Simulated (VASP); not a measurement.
```yaml
crystal:
  lattice:
    - [0.00000, 2.89160, 2.89160]
    - [2.89160, 0.00000, 2.89160]
    - [2.89160, 2.89160, 0.00000]
  atoms:
    - { symbol: Ga, position: [0.00000, 0.00000, 0.00000] }
    - { symbol: Fe, position: [0.50000, 0.50000, 0.50000] }
    - { symbol: Fe, position: [0.75000, 0.75000, 0.75000] }
    - { symbol: Fe, position: [0.25000, 0.25000, 0.25000] }
```

The base run (VASP): PBE GGA, plane waves, VASP's PBE PAW potentials (set 64). Settings: 400 eV cut-off, 8×8×8 Γ-centred mesh, first-order Methfessel-Paxton smearing of 0.10 eV, potentials Ga_d Fe.

The run has a spin-polarised start.

One setting is varied; ΔE counts from the most expensive setting. The base run took about 50 core-seconds. Costs are core time on shared hosts, one run each; read them as rough ratios.

Pressures at a finite cut-off, here 400 eV, hold a Pulay part, which wasn't tested here.

```csv
setting,cost over the base run,electronic steps,ΔE (meV/atom),pressure (GPa)
KPOINTS 1×1×1 Γ-centred mesh,about 1/6,15,733.5,-12.86
KPOINTS 2×2×2 Γ-centred mesh,about 1/4,20,-8.6,5.84
base run,reference,17,-1.2,-2.91
KPOINTS 11×11×11 Γ-centred mesh,within a factor of 2,17,-0.1,-2.44
KPOINTS 10×10×10 Γ-centred mesh,within a factor of 2,17,-0.2,-2.87
KPOINTS 13×13×13 Γ-centred mesh,within a factor of 2,17,-0.3,-2.59
KPOINTS 14×14×14 Γ-centred mesh,about 3 times,18,0.0,-2.53
```

Left out are runs that failed, have no time on record or changed the cell.

The structure comes from a computed database's GaFe3 entry (Fm-3m); how it stands against other phases isn't given here. The cell was not relaxed at this level.
